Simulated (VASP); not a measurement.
These are AM05 GGA, VASP's PBE PAW potentials (set 64) (plane waves; VASP 6.6.1) values and carry that method's errors.

Input for VASP

INCAR:
```
SYSTEM  =  YN
PREC  =  Accurate; ENCUT  =  520; LREAL  =  .False.
LASPH  =  .True.; ICHARG  =  11
EDIFF  =  1E-7; NELM  =  100; ALGO  =  Normal
LMAXMIX  =  4
ISMEAR  =  0; SIGMA  =  0.05
GGA  =  AM
LWAVE  =  .False.; LCHARG  =  .False.; LORBIT  =  11
```

KPOINTS:
```
k-points along high-symmetry lines
15
Line-mode
Reciprocal
  0.000000   0.000000   0.000000 ! GAMMA
  0.500000   0.000000   0.500000 ! X

  0.500000   0.000000   0.500000 ! X
  0.625000   0.250000   0.625000 ! U

  0.375000   0.375000   0.750000 ! K
  0.000000   0.000000   0.000000 ! GAMMA

  0.000000   0.000000   0.000000 ! GAMMA
  0.500000   0.500000   0.500000 ! L

  0.500000   0.500000   0.500000 ! L
  0.500000   0.250000   0.750000 ! W

  0.500000   0.250000   0.750000 ! W
  0.500000   0.000000   0.500000 ! X
```

POSCAR:
```
YN
1
    0.0000000000     2.4282298672     2.4282298672
    2.4282298672    -0.0000000000     2.4282298672
    2.4282298672     2.4282298672     0.0000000000
Y N
1 1
Direct
  0.0000000000   0.0000000000   0.0000000000
  0.5000000000   0.5000000000   0.5000000000
```

POTCAR, in this order: Y_sv N (PBE.64 set). Program: vasp_std. Read from the step before: CHGCAR.

The resulting files:

**OUTCAR**
```
 ion  position               nearest neighbor table
   1  0.000  0.000  0.000-   2 2.43   2 2.43   2 2.43   2 2.43   2 2.43   2 2.43
   2  0.500  0.500  0.500-   1 2.43   1 2.43   1 2.43   1 2.43   1 2.43   1 2.43
  LATTYP: Found a face centered cubic cell.
 ALAT       =     4.8564597344
 Subroutine PRICEL returns:
 Original cell was already a primitive cell.
 Subroutine GETGRP returns: Found 48 space group operations
The static configuration has the point symmetry O_h .
The dynamic configuration has the point symmetry O_h .
 Subroutine INISYM returns: Found 48 space group operations
   k-points           NKPTS =     90   k-points in BZ     NKDIM =     90   number of bands    NBANDS=     12
   number of dos      NEDOS =    301   number of ions     NIONS =      2
   total plane-waves  NPLWV =  21952
   dimension x,y,z NGX =    28 NGY =   28 NGZ =   28
   dimension x,y,z NGXF=    56 NGYF=   56 NGZF=   56
   ions per type =               1   1
   PREC   = accura    normal or accurate (medium, high low for compatibility)
   ISTART =      0    job   : 0-new  1-cont  2-samecut
   ICHARG =     11    charge: 1-file 2-atom 10-const
   ISPIN  =      1    spin polarized calculation?
   LNONCOLLINEAR =      F non collinear calculations
   LSORBIT =      F    spin-orbit coupling
   INIWAV =      1    electr: 0-lowe 1-rand  2-diag
   ENCUT  =  520.0 eV  38.22 Ry    6.18 a.u.   6.39  6.39  6.39*2*pi/ulx,y,z
...
```

**OSZICAR**
```
       N       E                     dE             d eps       ncg     rms          rms(c)
DAV:   1     0.514395706695E+02    0.51440E+02   -0.88454E+03  2168   0.134E+03
DAV:   2    -0.128175714180E+02   -0.64257E+02   -0.59318E+02  2644   0.245E+02
DAV:   3    -0.160961593118E+02   -0.32786E+01   -0.31324E+01  2956   0.456E+01
DAV:   4    -0.162115839550E+02   -0.11542E+00   -0.11329E+00  2884   0.793E+00
DAV:   5    -0.162144735006E+02   -0.28895E-02   -0.28882E-02  2900   0.969E-01
DAV:   6    -0.162145165095E+02   -0.43009E-04   -0.43009E-04  2940   0.100E-01
DAV:   7    -0.162145171211E+02   -0.61160E-06   -0.61121E-06  2764   0.996E-03
DAV:   8    -0.162145171356E+02   -0.14517E-07   -0.14710E-07  1960   0.110E-03
   1 F= -.16214517E+02 E0= -.16213556E+02  d E =-.192284E-02
```

### OUTCAR
```
 val. band max:        4.1680553592   @ k =   0.0000   0.0000   0.0000

 cond. band min:       4.2463959955   @ k =   0.5000   0.0000   0.5000



 k-point     1 :       0.0000    0.0000    0.0000
  band No.  band energies     occupation
      1     -36.4422      2.00000
      2     -16.1099      2.00000
      3     -16.1099      2.00000
      4     -16.1099      2.00000
      5      -8.7134      2.00000
      6       4.1681      1.84527
      7       4.1681      1.84526
      8       4.1681      1.84526
      9       7.3050      0.00000
     10       7.3050      0.00000
     11       7.3050      0.00000
     12       8.4544      0.00000

 k-point     2 :       0.0357    0.0000    0.0357
  band No.  band energies     occupation
      1     -36.4400      2.00000
      2     -16.1283      2.00000
      3     -16.1144      2.00000
      4     -16.1144      2.00000
      5      -8.6802      2.00000
      6       3.9796      2.00000
      7       4.1366      1.97927
      8       4.1366      1.97927
      9       7.2387      0.00000
     10       7.3927      0.00000
     11       7.3927      0.00000
     12       8.5466      0.00000

 k-point     3 :       0.0714    0.0000    0.0714
  band No.  band energies     occupation
      1     -36.4336      2.00000
      2     -16.1810      2.00000
      3     -16.1278      2.00000
      4     -16.1278      2.00000
      5      -8.5862      2.00000
      6       3.5170      2.00000
      7       4.0545      2.00000
      8       4.0545      2.00000
      9       7.0528      0.00000
     10       7.6413      0.00000
     11       7.6413      0.00000
     12       8.7144      0.00000

 k-point     4 :       0.1071    0.0000    0.1071
  band No.  band energies     occupation
      1     -36.4231      2.00000
      2     -16.2616      2.00000
      3     -16.1492      2.00000
      4     -16.1492      2.00000
      5      -8.4464      2.00000
      6       2.9537      2.00000
      7       3.9487      2.00000
...
```

The density is held fixed in this step, so its total energy and stress have no physical meaning.

The compound is YN in the rock salt structure. It was relaxed first.
